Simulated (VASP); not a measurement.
# KCF2 (P1) in VASP: single point with PBEsol

Aim: the single point of KCF2 with PBEsol.

All numbers are computed with VASP 6.6.1; they aren't measurements. Logs are shortened: lines on timing, memory, paths and dates and some standing lists are left out, and cuts for length are marked.

**1. The structure**

The typed cell holds 8 atoms: a = 5.427 Å, b = 5.124 Å, c = 5.536 Å, α = 115.45°, β = 114.72°, γ = 98.55°.

The cell was built by a generator and needn't be a form met in nature.

**2. Single point, PBEsol**

INCAR reads:

```
SYSTEM = KCF2
PREC     = Accurate       ! precision mode
ENCUT    = 520            ! plane-wave cutoff, eV
EDIFF    = 1E-6           ! SCF threshold, eV
ISMEAR   = 0              ! smearing method
SIGMA    = 0.0934         ! smearing width, eV
LREAL    = .FALSE.        ! projectors in reciprocal space
LASPH    = .TRUE.         ! aspherical terms in the spheres
NELM     = 100            ! most SCF steps
ALGO     = Fast           ! electronic algorithm
ISIF     = 2              ! what is computed and relaxed
LWAVE    = .FALSE.        ! write WAVECAR
LCHARG   = .FALSE.        ! write CHGCAR
GGA      = PS             ! functional
NBANDS   = 37             ! bands
```

KPOINTS reads:

```
Automatic mesh
0
G
  4 4 4
  0 0 0
```

POSCAR reads:

```
KCF2
1.0
   -2.8881769100      2.9054300100      3.5594220200
    2.6572829800     -2.8537994100      3.3241916900
    3.0409804500      3.0066019400     -3.5164340500
K C F
2 2 4
Direct
    0.2644740000      0.2708870000      0.0204390000
    0.7472250000      0.7554140000      0.0089300000
    0.4794700000      0.9765110000      0.4795420000
    0.9910790000      0.4875650000      0.4816500000
    0.6452180000      0.1487670000      0.7951590000
    0.1565020000      0.3666990000      0.5111450000
    0.3650800000      0.8569110000      0.2045950000
    0.8545020000      0.6398570000      0.4834370000
```

Potentials or basis: VASP PAW PBE potentials, release 64 (K_sv, C, F).

Launch:

```
$ cat potpaw_PBE.64/K_sv/POTCAR potpaw_PBE.64/C/POTCAR potpaw_PBE.64/F/POTCAR > POTCAR
$ mpirun -np 1 vasp_std > vasp.out
```

OUTCAR:

```text
SYSTEM = KCF2
   PREC = Accurate
   ENCUT = 520
   EDIFF = 1E-6
   ISMEAR = 0
   LREAL = .FALSE.
   LASPH = .TRUE.
   NELM = 100
   ISIF = 2
   GGA = PS

 ion  position               nearest neighbor table
   1  0.264  0.271  0.020-   7 2.60   8 2.75   7 2.75   5 2.84   2 3.37   2 3.52
   2  0.747  0.755  0.009-   5 2.67   7 2.73   5 2.76   8 2.78   6 2.79   6 2.80   1 3.37   1 3.52

   3  0.479  0.977  0.480-   7 1.17   5 1.33
   4  0.991  0.488  0.482-   8 1.15   6 1.16
   5  0.645  0.149  0.795-   3 1.33   2 2.67   2 2.76   1 2.84
   6  0.157  0.367  0.511-   4 1.16   2 2.79   2 2.80
   7  0.365  0.857  0.205-   3 1.17   1 2.60   2 2.73   1 2.75
   8  0.855  0.640  0.483-   4 1.15   1 2.75   2 2.78

  LATTYP: Found a triclinic cell.
 ALAT       =     5.9141625498
 B/A-ratio  =     1.4251370358
 C/A-ratio  =     0.9176316300
 COS(alpha) =     0.0041707362
 COS(beta)  =     0.5261879690
 COS(gamma) =     0.7371114556

  Lattice vectors:

 A1 = (  -0.1528035400,  -5.9120319500,  -0.0429879700)
 A2 = (  -5.8510669700,  -6.0648344800,   0.1492543900)
 A3 = (   2.8881769100,  -2.9054300100,  -3.5594220200)

Analysis of symmetry for initial positions (statically):
=====================================================================
 Subroutine PRICEL returns:
 Original cell was already a primitive cell.

 Routine SETGRP: Setting up the symmetry group for a
 triclinic supercell.

 Subroutine GETGRP returns: Found  1 space group operations
 (whereof  1 operations were pure point group operations)
 out of a pool of  2 trial point group operations.

The static configuration has the point symmetry C_1 .

Analysis of symmetry for dynamics (positions and initial velocities):
=====================================================================
 Subroutine PRICEL returns:
 Original cell was already a primitive cell.

 Routine SETGRP: Setting up the symmetry group for a
 triclinic supercell.

 Subroutine GETGRP returns: Found  1 space group operations
 (whereof  1 operations were pure point group operations)
 out of a pool of  2 trial point group operations.

The dynamic configuration has the point symmetry C_1 .

 Subroutine INISYM returns: Found  1 space group operations
 (whereof  1 operations are pure point group operations),
 and found     1 'primitive' translations

----------------------------------------------------------------------------------------

                                     Primitive cell

  volume of cell :     115.7293

  direct lattice vectors                    reciprocal lattice vectors
    -2.888176910  2.905430010  3.559422020     0.000351478  0.168090264  0.144023560
     2.657282980 -2.853799410  3.324191690     0.180753923 -0.005772517  0.151378777
     3.040980450  3.006601940 -3.516434050     0.171227936  0.164688211  0.004508176

  length of vectors
     5.427022620  5.124019350  5.536472320     0.221353216  0.235840702  0.237616365

  position of ions in fractional coordinates (direct lattice)
     0.264474000  0.270887000  0.020439000
     0.747225000  0.755414000  0.008930000
     0.479470000  0.976511000  0.479542000
     0.991079000  0.487565000  0.481650000
     0.645218000  0.148767000  0.795159000
     0.156502000  0.366699000  0.511145000
     0.365080000  0.856911000  0.204595000
     0.854502000  0.639857000  0.483437000

  ion indices of the primitive-cell ions
   primitive index   ion index
                 1           1
                 2           2
                 3           3
                 4           4
                 5           5
                 6           6
                 7           7
                 8           8

----------------------------------------------------------------------------------------

 KPOINTS: Automatic mesh

Automatic generation of k-mesh.
 Grid dimensions read from file:
 generate k-points for:    4    4    4

 Generating k-lattice:

  Cartesian coordinates                     Fractional coordinates (reciprocal lattice)
     0.000087869  0.042022566  0.036005890     0.250000000  0.000000000 -0.000000000
     0.045188481 -0.001443129  0.037844694     0.000000000  0.250000000  0.000000000
     0.042806984  0.041172053  0.001127044    -0.000000000  0.000000000  0.250000000

  Length of vectors
     0.055338304  0.058960175  0.059404091

  Shift w.r.t. Gamma in fractional coordinates (k-lattice)
     0.000000000  0.000000000  0.000000000

 Subroutine IBZKPT returns following result:
 ===========================================

 Found     36 irreducible k-points:

 Following reciprocal coordinates:
            Coordinates               Weight
  0.000000  0.000000  0.000000      1.000000
  0.250000  0.000000 -0.000000      2.000000
  0.500000  0.000000 -0.000000      1.000000
  0.000000  0.250000 -0.000000      2.000000
  0.250000  0.250000 -0.000000      2.000000
  0.500000  0.250000 -0.000000      2.000000
[... 16 lines left out ...]
  0.000000 -0.250000  0.250000      2.000000
  0.250000 -0.250000  0.250000      2.000000
 [... further k-points ...]
   k-points           NKPTS =     36   k-points in BZ     NKDIM =     36   number of bands    NBANDS=     37
   number of dos      NEDOS =    301   number of ions     NIONS =      8
   total plane-waves  NPLWV =  67200
   dimension x,y,z NGX =    40 NGY =   40 NGZ =   42
   dimension x,y,z NGXF=    80 NGYF=   80 NGZF=   84
   ions per type =               2   2   4
   NGX,Y,Z   is equivalent  to a cutoff of  12.25, 12.98, 12.61 a.u.
   NGXF,Y,Z  is equivalent  to a cutoff of  24.51, 25.96, 25.22 a.u.
 SYSTEM =  KCF2
   PREC   = accura    normal or accurate (medium, high low for compatibility)
   ISTART =      0    job   : 0-new  1-cont  2-samecut
   ICHARG =      2    charge: 1-file 2-atom 10-const
   ISPIN  =      1    spin polarized calculation?
   LNONCOLLINEAR =      F non collinear calculations
   LSORBIT =      F    spin-orbit coupling
   LASPH  =      T    aspherical Exc in radial PAW
   ENCUT  =  520.0 eV  38.22 Ry    6.18 a.u.  10.09  9.53 10.29*2*pi/ulx,y,z
   NELM   =    100;   NELMIN=  2; NELMDL= -5     # of ELM steps
   EDIFF  = 0.1E-05   stopping-criterion for ELM
   LREAL  =      F    real-space projection
   EDIFFG = 0.1E-04   stopping-criterion for IOM
   NSW    =      0    number of steps for IOM
   IBRION =     -1    ionic relax: 0-MD 1-quasi-New 2-CG
   NFREE  =      0    steps in history (QN), initial steepest desc. (CG)
   ISIF   =      2    stress and relaxation
   ISYM   =      2    0-nonsym 1-usesym 2-fastsym
   POTIM  = 0.5000    time-step for ionic-motion
   TEBEG  =    0.0;   TEEND  =   0.0 temperature during run
   PSTRESS=    0.0 pullay stress
   NELECT =      54.0000    total number of electrons
   NUPDOWN=      -1.0000    fix difference up-down
   EMIN   =  10.00;   EMAX   =-10.00  energy-range for DOS
   EFERMI =   0.00;   METHOD = LEGACY
   ISMEAR =     0;   SIGMA  =   0.09  broadening in eV -4-tet -1-fermi 0-gaus
   EFERMI_NEDOS =   21; number of points for ismear=-14 and -15
   IALGO  =     68    algorithm
   IMIX   =      4    mixing-type and parameters
     AMIX     =   0.40;   BMIX     =  1.00
     AMIX_MAG =   1.60;   BMIX_MAG =  1.00
  volume/ion in A,a.u.               =      14.47        97.62
  Fermi-wavevector in a.u.,A,eV,Ry     =   1.269770  2.399517 21.936885  1.612316
  Thomas-Fermi vector in A             =   2.402793
   LORBIT       =      0    0 simple, 1 ext, 2 COOP (PROOUT), +10 PAW based schemes
   GGA     = PS    functional components
   LHFCALC =     F    Hartree Fock is set to
   AEXX    =    0.0000 exact exchange contribution
   IVDW    =     0    specifies the selected vdW correction
   LEPSILON=     F    determine dielectric tensor
   LRPA    =     F    only Hartree local field effects (RPA)
 non-spin polarized calculation
 RMM-DIIS sequential band-by-band and
 Gauss-broadening in eV      SIGMA  =   0.09
  energy-cutoff  :      520.00
  volume of cell :      115.73
 maximum number of plane-waves:      3140
   NGX = 21   NGY = 19   NGZ = 21

 number of electron      54.0000004 magnetization

 Free energy of the ion-electron system (eV)
  ---------------------------------------------------
  ext. energy  EPLUGINS =         0.00000000
  ---------------------------------------------------
  free energy    TOTEN  =       -20.76007350 eV

  energy without entropy =      -20.71105601  energy(sigma->0) =      -20.73556475

 E-fermi :   4.1286     XC(G=0):  -9.4037

 val. band max:        4.1237230202   @ k =   0.2500   0.0000  -0.0000
 cond. band min:       4.1288283751   @ k =   0.5000   0.0000   0.5000
 fundamental gap:      0.0051053549
 Fermi energy:         4.1286174685

 k-point     1 :       0.0000    0.0000    0.0000
  band No.  band energies     occupation
      1     -28.8128      2.00000
      2     -28.4284      2.00000
      3     -28.1947      2.00000
      4     -27.9608      2.00000
      5     -27.8101      2.00000
      6     -24.8401      2.00000
[... 29 lines left out ...]
     36       9.4470      0.00000
     37       9.7403      0.00000

 k-point     2 :       0.2500    0.0000   -0.0000
  band No.  band energies     occupation
      1     -28.7893      2.00000
      2     -28.4413      2.00000
      3     -28.1857      2.00000
      4     -27.9664      2.00000
      5     -27.8283      2.00000
      6     -24.8427      2.00000
[... 29 lines left out ...]
     36       9.2454      0.00000
     37       9.5514      0.00000

 k-point     3 :       0.5000    0.0000   -0.0000
  band No.  band energies     occupation
      1     -28.7636      2.00000
      2     -28.4552      2.00000
      3     -28.1776      2.00000
      4     -27.9708      2.00000
      5     -27.8479      2.00000
      6     -24.8453      2.00000
[... 29 lines left out ...]
     36       8.9122      0.00000
     37       9.4104      0.00000

 k-point     4 :       0.0000    0.2500   -0.0000
  band No.  band energies     occupation
      1     -28.7888      2.00000
      2     -28.4352      2.00000
      3     -28.1615      2.00000
      4     -27.9843      2.00000
      5     -27.8411      2.00000
      6     -24.8464      2.00000
[... 29 lines left out ...]
     36       9.1970      0.00000
     37       9.6062      0.00000
[... 683 lines left out ...]
      1     -28.7590      2.00000
      2     -28.4348      2.00000
      3     -28.1011      2.00000
      4     -28.0219      2.00000
      5     -27.8990      2.00000
      6     -24.8553      2.00000
[... 29 lines left out ...]
     36       9.4049      0.00000
     37       9.6430      0.00000

 k-point    23 :       0.0000   -0.2500    0.2500
  band No.  band energies     occupation
      1     -28.7903      2.00000
      2     -28.4450      2.00000
      3     -28.1580      2.00000
      4     -27.9794      2.00000
      5     -27.8365      2.00000
      6     -24.8464      2.00000
[... 29 lines left out ...]
     36       9.1572      0.00000
     37       9.3508      0.00000

 k-point    24 :       0.2500   -0.2500    0.2500
  band No.  band energies     occupation
      1     -28.7671      2.00000
      2     -28.4579      2.00000
      3     -28.1509      2.00000
      4     -27.9703      2.00000
      5     -27.8670      2.00000
      6     -24.8491      2.00000
[... 29 lines left out ...]
     36       9.0691      0.00000
     37       9.5226      0.00000

 [... further k-points ...]

------------------------ aborting loop because EDIFF is reached ----------------------------------------

  FORCE on cell =-STRESS in cart. coord.  units (eV):
  Direction    XX          YY          ZZ          XY          YZ          ZX
  --------------------------------------------------------------------------------------
  -------------------------------------------------------------------------------------
  Total       33.1705331     37.8931579      3.6008126     -4.7877567     -0.5459038     -1.2349220
  in kB      459.2190005    524.5998925     49.8503161    -66.2825898     -7.5575935    -17.0964885
  external PRESSURE =     344.5564030 kB  Pullay stress =       0.0000000 kB

 VOLUME and BASIS-vectors are now :
 -----------------------------------------------------------------------------
  energy-cutoff  :      520.00
  volume of cell :      115.73
      direct lattice vectors                 reciprocal lattice vectors
    -2.888176910  2.905430010  3.559422020     0.000351478  0.168090264  0.144023560
     2.657282980 -2.853799410  3.324191690     0.180753923 -0.005772517  0.151378777
     3.040980450  3.006601940 -3.516434050     0.171227936  0.164688211  0.004508176

 POSITION                                       TOTAL-FORCE (eV/Angst)
 -----------------------------------------------------------------------------------
      0.01813      0.05681      1.76998        -0.113746     -0.060291     -0.163856
     -0.12361      0.04206      5.13943        -0.082290      0.021737      0.309906
      2.66835      0.04809      3.26647         5.655090      5.454217     -7.286170
     -0.10213      2.93623      3.45474        -5.476808     -3.587018     -6.110315
      0.94988      3.84081     -0.00499         5.354653      5.232283      2.507513
      2.07680      0.94503     -0.02137        -7.724969     14.221643      3.444833
      1.84481     -0.76960      3.42857       -11.026658    -10.902211      4.578637
      0.70245      2.11017      3.46857        13.414729    -10.380359      2.719451
 -----------------------------------------------------------------------------------
    total drift:                                0.002302      0.000137     -0.000137

  FREE ENERGIE OF THE ION-ELECTRON SYSTEM (eV)
  ---------------------------------------------------
  free  energy   TOTEN  =       -20.7600734952 eV

  energy  without entropy=      -20.7110560118  energy(sigma->0) =      -20.73556475
```

It took 3.4 min on 1 thread of Intel Xeon Platinum 8488C (Sapphire Rapids), shared host; peak memory 0.31 GiB.

What came out:

| Property | Result |
| --- | --- |
| Free energy | -20.7601 eV |
| Pressure | 34.5 GPa |
| Largest force | 17.179 eV/Å |
| Band gap on the k mesh | none (metal or under the smearing width) |

Forces on the atoms (eV/Å):
```
K    -0.114  -0.060  -0.164
K    -0.082   0.022   0.310
C     5.655   5.454  -7.286
C    -5.477  -3.587  -6.110
F     5.355   5.232   2.508
F    -7.725  14.222   3.445
F   -11.027 -10.902   4.579
F    13.415 -10.380   2.719
```

Stress tensor (GPa, compression positive):
```
45.92 -6.63 -1.71
-6.63 52.46 -0.76
-1.71 -0.76  4.99
```

Levels at points of the mesh, in eV from the Fermi level:
| k point | band 25 | band 26 | band 27 | band 28 | band 29 | band 30 |
| --- | --- | --- | --- | --- | --- | --- |
| (0.00, 0.00, 0.00) | -2.77 | -0.62 | 0.06 | 0.10 | 1.08 | 2.09 |
| (0.50, 0.00, 0.00) | -1.21 | -0.96 | 0.02 | 0.11 | 0.67 | 0.86 |
| (0.00, 0.50, 0.00) | -1.05 | -0.92 | -0.02 | 0.16 | 0.67 | 0.87 |
| (0.50, 0.50, 0.00) | -1.19 | -0.32 | -0.28 | 0.16 | 0.53 | 0.82 |
| (0.00, 0.00, 0.50) | -1.11 | -0.41 | -0.27 | 0.11 | 0.48 | 0.95 |
| (0.50, 0.00, 0.50) | -1.32 | -0.84 | 0.00 | 0.09 | 0.54 | 1.02 |
| (0.00, 0.50, 0.50) | -1.32 | -0.81 | -0.02 | 0.10 | 0.66 | 0.90 |
| (0.50, 0.50, 0.50) | -0.78 | -0.38 | -0.08 | -0.05 | 0.20 | 0.47 |

Caveat: the k mesh is coarse (spacing up to 0.37 Å⁻¹), so the values aren't converged; the pressure on the cell as given is tens of GPa; the standard files for N, O and F lose accuracy on very short bonds; the PAW data sets were made with another functional, which shifts forces and pressure a little.
